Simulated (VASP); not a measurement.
Entries from a set of simulations; values are calculated unless marked as measured.

```
! title: A slab model of Al(100), strained
! method: PBE; plane waves and PAW (Al) (and 1 further level or step)
! program: VASP 6.6.1
! settings of one run: PAW datasets (Al), PAW release PBE 64, 8×8×1 k-mesh, ENCUT 300 eV, ISMEAR -1, SIGMA 0.1 eV
! notes: Values taken over the cell’s volume include its vacuum. The cell in the plane was kept as given and was not relaxed here.
! work function of the slab: 4.27 eV
! polarisability per area of the slab or monolayer: 0.755 Å
CELL_PARAMETERS angstrom
3.98808 0.00000 0.00000
0.00000 3.98808 0.00000
0.00000 0.00000 24.15034
ATOMIC_POSITIONS crystal
Al 0.00000 0.50000 0.37238
Al 0.50000 0.00000 0.37238
Al 0.00000 0.00000 0.45789
Al 0.50000 0.50000 0.45789
Al 0.00000 0.50000 0.54211
Al 0.50000 0.00000 0.54211
Al 0.00000 0.00000 0.62762
Al 0.50000 0.50000 0.62762
```

Wall times in the study that this comes from, which may hold more runs than are used here (VASP, PBE, Al, 8 atoms, k-mesh 8×8×1, cutoff 300 eV), all on 4 MPI ranks of Intel Xeon 6975P-C (Granite Rapids), shared host:

| run | runs | wall time |
| --- | --- | --- |
| relaxation of atoms | 1 | 11 s |
| SCF, bands and DOS | 1 | 23 s |
| SCF | 2 | 8.8 to 10 s each |

[Lines on the potential files, build, host, timing and source positions are cut from VASP's logs without a mark.]

[Logs are printed without paths, hosts, clocks, repeated set-up lines and the standing remarks that a program may print on its own settings, such as how far it seeks lower states.]

[Hosts, paths, dates, database ids (printed as entryN), source tags and the programs' standing remarks are cut or masked in the printed files.]

[In band tables of VASP the shares of atoms and orbitals are scaled to a sum of 1 inside the atoms' spheres.]

[Runs that stopped without an error message from VASP are left out.]
